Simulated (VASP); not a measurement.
Here is a VASP 6.6.1 calculation.

The input INCAR:

```
SYSTEM = Cu2F
ALGO = Normal
EDIFF = 1E-7
ENCUT = 520
GGA = PE
ISIF = 2
ISMEAR = -1
LASPH = .True.
LCHARG = .True.
LELF = .True.
LREAL = .False.
LVHAR = .True.
LWAVE = .False.
NBANDS = 22
NELM = 100
PREC = Accurate
SIGMA = 0.05
```

KPOINTS

```
k-points
0
Gamma
  13 13 13
  0 0 0
```

The input POSCAR:

```
Cu2F
1.0
   -1.2426972300      1.7704366000      3.7253784700
    1.2426972300     -1.7704366000      3.7253784700
    1.2426972300      1.7704366000     -3.7253784700
Cu F
2 1
Direct
    0.3529999900      0.3529999900      0.0000000000
    0.6470000100      0.6470000100      0.0000000000
    0.0000000000      0.0000000000      0.0000000000
```

Potentials or basis: VASP PAW PBE potentials, release 64 (Cu, F).

Command:

```bash
$ cat potpaw_PBE.64/Cu/POTCAR potpaw_PBE.64/F/POTCAR > POTCAR
$ mpirun -np 1 vasp_std > vasp.out
```

Q: Predict the band gap on the k mesh.

A: None (metal or under the smearing width).

Q: What does it give for the largest force?

A: 2.264 eV/Å.

Q: What does it give for the pressure?

A: 11.3 GPa.

Stress tensor (GPa, compression positive):
```
10.59  0.00  0.00
 0.00 -1.21  0.00
 0.00  0.00 24.47
```

Caveat: an odd number of electrons without spin polarisation forces a metal; a magnetic or distorted state may lie lower; the run has no spin polarisation; semilocal functionals often make such compounds metallic where correlation or magnetic order opens a gap, which also shifts bond lengths. With open d or f shells a metallic result of PBE can be an artefact of self-interaction; +U or a hybrid may open a gap.

The PBE single point behind this (3 atoms in its input) took 3 min of wall time on one MPI rank of Intel Xeon Platinum 8488C (Sapphire Rapids). The host was shared with other jobs, which can slow a run.
